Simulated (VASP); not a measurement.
VASP runs on YN (rock salt) share one base input (PBE GGA, plane waves, VASP's PBE PAW potentials (set 64)) and change the settings named in each case.

INCAR:
```
# general
SYSTEM   =  YN
PREC     =  Accurate
ENCUT    =  520   # plane-wave cut-off (eV)
LREAL    =  .FALSE.   # projection in real space or not
LASPH    =  .TRUE.   # aspherical one-centre terms

# electronic loop
EDIFF    =  1E-6   # SCF stop (eV)
NELM     =  100
ALGO     =  Normal
LMAXMIX  =  4   # l cut-off of mixed one-centre charges

# smearing
ISMEAR   =  0   # Gaussian
SIGMA    =  0.05   # width (eV)

# functional
GGA      =  PE   # PBE

# ions
ISIF     =  2

# output
LWAVE    =  .FALSE.
LCHARG   =  .FALSE.
```

File POSCAR:
```
YN
1.0
  0.0000000000   2.4673130000   2.3879600000
  2.4968490000   0.0000000000   2.3879600000
  2.4968490000   2.4673130000   0.0000000000
Y N
1 1
Cartesian
  0.0000000000   0.0000000000   0.0000000000
  2.5199548406   2.4673130000   2.3879600000
```

File KPOINTS:
```
K-points
0
gamma
 8 8 8
0 0 0
```

POTCAR, in this order: Y_sv N (PBE.64 set). Program: vasp_std.

```
change       pressure (GPa)  electronic steps
-----------  --------------  ----------------
base run               0.96                13
NBANDS = 9             0.97                13
NBANDS = 10            0.96                13
NBANDS = 16            0.97                14
NBANDS = 24            0.97                14
```

The compound is YN in the rock salt structure. The cell is strained away from cubic and was not relaxed at this level, and atoms are displaced from their ideal sites, so the pressure is that of a distorted crystal.
